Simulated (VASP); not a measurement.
These are PBE GGA, VASP's PBE PAW potentials (set 64) (plane waves; VASP 6.6.1) values and carry that method's errors.

A VASP calculation is set up with these files.

**INCAR**
```
NSW = 30   # most ionic steps
SYSTEM = TiS2
ISIF = 4   # ions and shape, fixed volume
LMAXMIX = 4   # l cut-off of mixed one-centre charges
GGA = PE   # PBE
LWAVE = .FALSE.
ALGO = Normal
LCHARG = .FALSE.
EDIFF = 1E-7   # SCF stop (eV)
ISMEAR = 1   # Methfessel-Paxton
LASPH = .TRUE.   # aspherical one-centre terms
LREAL = .FALSE.   # projection in real space or not
PREC = Accurate
ENCUT = 520   # plane-wave cut-off (eV)
IBRION = 2
EDIFFG = -0.01
SIGMA = 0.1   # width (eV)
NELM = 100   # most electronic steps
```

KPOINTS:
```
kpoints
0
gamma
10 10 5
```

POSCAR:
```
TiS2
1
    1.7387266503    -3.0115632792     0.0000000000
    1.7387266503     3.0115632792     0.0000000000
    0.0000000000     0.0000000000     6.4590783850
Ti S
1 2
Direct
  1.0000000000   1.0000000000   1.0000000000
  0.3333330000   0.6666670000   0.2244563930
  0.6666670000   0.3333330000   0.7755436070
```

POTCAR, in this order: Ti_sv S (PBE.64 set). Program: vasp_std.

The resulting files:

**OUTCAR**
```
 ion  position               nearest neighbor table
   1  0.000  0.000  0.000-   2 2.48   3 2.48   3 2.48   2 2.48   3 2.48   2 2.48
   2  0.333  0.667  0.224-   1 2.48   1 2.48   1 2.48
   3  0.667  0.333  0.776-   1 2.48   1 2.48   1 2.48
  LATTYP: Found a hexagonal cell.
 ALAT       =     3.4774536300
 C/A-ratio  =     1.8574161073
 Subroutine PRICEL returns:
 Original cell was already a primitive cell.
 Subroutine GETGRP returns: Found 12 space group operations
The static configuration has the point symmetry D_3d.
The dynamic configuration has the point symmetry D_3d.
 Subroutine INISYM returns: Found 12 space group operations
 Subroutine IBZKPT returns following result:
 Found     58 irreducible k-points:

 Following reciprocal coordinates:
            Coordinates               Weight
  0.000000  0.000000  0.000000      1.000000
  0.100000  0.000000  0.000000      6.000000
  0.200000  0.000000  0.000000      6.000000
  0.300000  0.000000  0.000000      6.000000
  0.400000  0.000000  0.000000      6.000000
  0.500000  0.000000  0.000000      3.000000
  0.100000  0.100000  0.000000      6.000000
  0.200000  0.100000  0.000000     12.000000
  0.300000  0.100000  0.000000     12.000000
  0.400000  0.100000  0.000000     12.000000
  0.200000  0.200000  0.000000      6.000000
  0.300000  0.200000  0.000000     12.000000
  0.400000  0.200000  0.000000      6.000000
  0.300000  0.300000  0.000000      6.000000
  0.000000  0.000000  0.200000      2.000000
  0.100000  0.000000  0.200000      6.000000
  0.000000  0.100000  0.200000      6.000000
  0.200000  0.000000  0.200000      6.000000
  0.000000  0.200000  0.200000      6.000000
  0.300000  0.000000  0.200000      6.000000
  0.000000  0.300000  0.200000      6.000000
  0.400000  0.000000  0.200000      6.000000
...
```

### OSZICAR
```
...
DAV:   5    -0.241166881440E+02   -0.29980E-01   -0.29979E-01  2992   0.348E+00    0.140E+01
DAV:   6    -0.212170704180E+02    0.28996E+01   -0.47350E+01  2656   0.529E+01    0.126E+01
DAV:   7    -0.203146065880E+02    0.90246E+00   -0.27904E+01  2640   0.363E+01    0.590E+00
DAV:   8    -0.200017733939E+02    0.31283E+00   -0.56403E+00  2368   0.180E+01    0.327E+00
DAV:   9    -0.199133279104E+02    0.88445E-01   -0.52582E-01  2440   0.564E+00    0.957E-01
DAV:  10    -0.199088382396E+02    0.44897E-02   -0.78270E-02  2504   0.210E+00    0.447E-01
DAV:  11    -0.199151924016E+02   -0.63542E-02   -0.66850E-02  2704   0.174E+00    0.620E-01
DAV:  12    -0.199088072282E+02    0.63852E-02   -0.39224E-02  2672   0.135E+00    0.629E-02
DAV:  13    -0.199088836568E+02   -0.76429E-04   -0.37075E-04  1936   0.166E-01    0.475E-02
DAV:  14    -0.199088632733E+02    0.20384E-04   -0.17198E-04  2928   0.894E-02    0.123E-02
DAV:  15    -0.199088659482E+02   -0.26749E-05   -0.17776E-05  2176   0.278E-02    0.446E-03
DAV:  16    -0.199088664107E+02   -0.46242E-06   -0.99925E-07  2368   0.835E-03    0.290E-03
DAV:  17    -0.199088664774E+02   -0.66779E-07   -0.47218E-07  2216   0.543E-03
   1 F= -.19908866E+02 E0= -.19908901E+02  d E =-.199089E+02
       N       E                     dE             d eps       ncg     rms          rms(c)
DAV:   1    -0.199308352120E+02   -0.21969E-01   -0.21737E+00  1856   0.723E+00    0.104E+00
DAV:   2    -0.199388568532E+02   -0.80216E-02   -0.10785E-01  2016   0.229E+00    0.533E-01
DAV:   3    -0.199380881908E+02    0.76866E-03   -0.11947E-02  2672   0.911E-01    0.254E-01
DAV:   4    -0.199378013289E+02    0.28686E-03   -0.24709E-03  2424   0.346E-01    0.237E-01
DAV:   5    -0.199377079390E+02    0.93390E-04   -0.14366E-03  1960   0.266E-01    0.708E-02
DAV:   6    -0.199377072195E+02    0.71947E-06   -0.10655E-04  1944   0.780E-02    0.318E-02
DAV:   7    -0.199377051280E+02    0.20915E-05   -0.15616E-05  2592   0.325E-02    0.131E-02
DAV:   8    -0.199377039592E+02    0.11688E-05   -0.10837E-05  2016   0.180E-02    0.925E-03
DAV:   9    -0.199377040082E+02   -0.48919E-07   -0.12087E-06  2128   0.694E-03    0.102E-02
DAV:  10    -0.199377039641E+02    0.44045E-07   -0.35138E-08  1176   0.123E-03
   2 F= -.19937704E+02 E0= -.19937921E+02  d E =-.288375E-01
       N       E                     dE             d eps       ncg     rms          rms(c)
DAV:   1    -0.199410788011E+02   -0.33748E-02   -0.18945E+00  1856   0.676E+00    0.958E-01
DAV:   2    -0.199478897311E+02   -0.68109E-02   -0.96272E-02  2016   0.219E+00    0.507E-01
DAV:   3    -0.199471816410E+02    0.70809E-03   -0.95260E-03  2648   0.847E-01    0.239E-01
DAV:   4    -0.199469830053E+02    0.19864E-03   -0.18471E-03  2352   0.300E-01    0.221E-01
DAV:   5    -0.199469073695E+02    0.75636E-04   -0.11800E-03  2096   0.247E-01    0.606E-02
DAV:   6    -0.199469059405E+02    0.14290E-05   -0.77913E-05  1920   0.681E-02    0.280E-02
DAV:   7    -0.199469051030E+02    0.83752E-06   -0.11494E-05  2512   0.269E-02    0.702E-03
DAV:   8    -0.199469045311E+02    0.57191E-06   -0.59013E-06  2088   0.129E-02    0.493E-03
DAV:   9    -0.199469045888E+02   -0.57779E-07   -0.56591E-07  2160   0.489E-03
   3 F= -.19946905E+02 E0= -.19947181E+02  d E =-.380381E-01
       N       E                     dE             d eps       ncg     rms          rms(c)
DAV:   1    -0.199884196498E+02   -0.41515E-01   -0.18343E+00  1856   0.146E+01    0.134E+00
DAV:   2    -0.199750174000E+02    0.13402E-01   -0.36248E-01  2024   0.467E+00    0.106E+00
DAV:   3    -0.199607765709E+02    0.14241E-01   -0.11929E-01  2312   0.281E+00    0.402E-01
DAV:   4    -0.199566620878E+02    0.41145E-02   -0.17261E-02  2168   0.857E-01    0.188E-01
DAV:   5    -0.199566249214E+02    0.37166E-04   -0.96560E-04  2144   0.260E-01    0.592E-02
DAV:   6    -0.199566114321E+02    0.13489E-04   -0.24152E-04  2424   0.129E-01    0.285E-02
DAV:   7    -0.199566203662E+02   -0.89341E-05   -0.58035E-05  2216   0.663E-02    0.941E-03
DAV:   8    -0.199566227808E+02   -0.24146E-05   -0.12291E-05  2024   0.312E-02    0.595E-03
DAV:   9    -0.199566235953E+02   -0.81445E-06   -0.14040E-06  2248   0.113E-02    0.113E-03
DAV:  10    -0.199566236753E+02   -0.79997E-07   -0.27199E-07  2016   0.394E-03
   4 F= -.19956624E+02 E0= -.19956848E+02  d E =-.971909E-02
       N       E                     dE             d eps       ncg     rms          rms(c)
DAV:   1    -0.200812194824E+02   -0.12460E+00   -0.66214E+00  1856   0.277E+01    0.268E+00
DAV:   2    -0.200480322958E+02    0.33187E-01   -0.15893E+00  2216   0.980E+00    0.223E+00
DAV:   3    -0.199781275351E+02    0.69905E-01   -0.50248E-01  2272   0.580E+00    0.756E-01
DAV:   4    -0.199631527269E+02    0.14975E-01   -0.55494E-02  2104   0.157E+00    0.384E-01
DAV:   5    -0.199632067373E+02   -0.54010E-04   -0.48781E-03  2184   0.577E-01    0.139E-01
DAV:   6    -0.199629874879E+02    0.21925E-03   -0.26503E-03  2296   0.432E-01    0.684E-02
DAV:   7    -0.199630017442E+02   -0.14256E-04   -0.63873E-04  2256   0.215E-01    0.279E-02
DAV:   8    -0.199630085288E+02   -0.67845E-05   -0.16805E-04  2280   0.113E-01    0.156E-02
DAV:   9    -0.199630092914E+02   -0.76268E-06   -0.25682E-05  2304   0.430E-02    0.331E-03
DAV:  10    -0.199630097928E+02   -0.50136E-06   -0.20312E-06  2256   0.127E-02    0.190E-03
DAV:  11    -0.199630098739E+02   -0.81125E-07   -0.17052E-07  1784   0.396E-03
   5 F= -.19963010E+02 E0= -.19962837E+02  d E =-.161053E-01
       N       E                     dE             d eps       ncg     rms          rms(c)
DAV:   1    -0.199635188102E+02   -0.50902E-03   -0.26844E-02  1856   0.177E+00    0.161E-01
DAV:   2    -0.199633994192E+02    0.11939E-03   -0.59951E-03  2184   0.594E-01    0.155E-01
DAV:   3    -0.199631165363E+02    0.28288E-03   -0.24271E-03  2440   0.386E-01    0.535E-02
DAV:   4    -0.199630452848E+02    0.71252E-04   -0.32899E-04  2208   0.123E-01    0.251E-02
DAV:   5    -0.199630445014E+02    0.78346E-06   -0.16159E-05  2120   0.346E-02    0.748E-03
DAV:   6    -0.199630441379E+02    0.36345E-06   -0.29113E-06  2464   0.136E-02    0.344E-03
DAV:   7    -0.199630443475E+02   -0.20957E-06   -0.42873E-07  1936   0.582E-03    0.136E-03
DAV:   8    -0.199630443984E+02   -0.50888E-07   -0.15114E-07  1120   0.284E-03
   6 F= -.19963044E+02 E0= -.19962897E+02  d E =-.161398E-01
       N       E                     dE             d eps       ncg     rms          rms(c)
DAV:   1    -0.199631387737E+02   -0.94426E-04   -0.55357E-03  1856   0.804E-01    0.730E-02
DAV:   2    -0.199631139363E+02    0.24837E-04   -0.12304E-03  2184   0.269E-01    0.698E-02
DAV:   3    -0.199630556440E+02    0.58292E-04   -0.49359E-04  2448   0.175E-01    0.242E-02
DAV:   4    -0.199630410535E+02    0.14591E-04   -0.67096E-05  2224   0.557E-02    0.114E-02
DAV:   5    -0.199630409243E+02    0.12915E-06   -0.33411E-06  2128   0.157E-02    0.336E-03
DAV:   6    -0.199630408415E+02    0.82807E-07   -0.59766E-07  2384   0.620E-03
   7 F= -.19963041E+02 E0= -.19962905E+02  d E =-.161363E-01
       N       E                     dE             d eps       ncg     rms          rms(c)
DAV:   1    -0.199630489414E+02   -0.80171E-05   -0.17366E-02  1856   0.699E-01    0.771E-02
DAV:   2    -0.199631172607E+02   -0.68319E-04   -0.79099E-04  2088   0.183E-01    0.383E-02
DAV:   3    -0.199631149614E+02    0.22994E-05   -0.20065E-05  2912   0.378E-02    0.231E-02
DAV:   4    -0.199631144521E+02    0.50930E-06   -0.18832E-05  2600   0.281E-02    0.191E-02
DAV:   5    -0.199631127798E+02    0.16723E-05   -0.12946E-05  2344   0.276E-02    0.303E-03
DAV:   6    -0.199631126075E+02    0.17227E-06   -0.74713E-07  1912   0.727E-03    0.194E-03
DAV:   7    -0.199631124905E+02    0.11703E-06   -0.90125E-08   992   0.231E-03    0.948E-04
DAV:   8    -0.199631124844E+02    0.60249E-08   -0.90358E-08   952   0.195E-03
   8 F= -.19963112E+02 E0= -.19962953E+02  d E =-.716429E-04
```

OUTCAR:
```
------------------------ aborting loop because EDIFF is reached ----------------------------------------
  FORCE on cell =-STRESS in cart. coord.  units (eV):
  Direction    XX          YY          ZZ          XY          YZ          ZX
  --------------------------------------------------------------------------------------
  Total       -0.0642953     -0.0642953     -0.0550626      0.0000000      0.0000000      0.0000000
  in kB       -1.5228810     -1.5228813     -1.3041966      0.0000000      0.0000000      0.0000000
  external PRESSURE =      -1.4499863 kB  Pullay stress =       0.0000000 kB
  volume of cell :       67.64
      direct lattice vectors                 reciprocal lattice vectors
     1.707996971 -2.958337810 -0.000000000     0.292740566 -0.169013829  0.000000000
     1.707996971  2.958337810 -0.000000000     0.292740566  0.169013829 -0.000000000
    -0.000000000  0.000000000  6.693588326     0.000000000 -0.000000000  0.149396699
  FREE ENERGIE OF THE ION-ELECTRON SYSTEM (eV)
  ---------------------------------------------------
  free  energy   TOTEN  =       -19.9631124844 eV

  energy  without entropy=      -19.9626342656  energy(sigma->0) =      -19.96295308

 reached required accuracy - stopping structural energy minimisation
```
(Selected blocks of OUTCAR.)

### CONTCAR
```
TiS2
   1.00000000000000
     1.7079969705961793   -2.9583378103578113   -0.0000000000000000
     1.7079969705961793    2.9583378103578113   -0.0000000000000000
    -0.0000000000000000    0.0000000000000000    6.6935883260036340
  Ti              S
     1     2
Direct
     0.0000000000000000    1.0000000000000000    0.0000000000000000
     0.3333330000000032    0.6666669999999968    0.2121389206959914
     0.6666669999999968    0.3333330000000032    0.7878610793040087
```

Without a dispersion term in the relaxation, distances and binding between the weakly bound layers, chains or molecules are unreliable, and so is what depends on them.

The compound is TiS2 in the 1T layered structure. This cell is one point of a volume scan, at 1.06 of the reference volume. Symmetry was kept, so distortions that lower it aren't found.
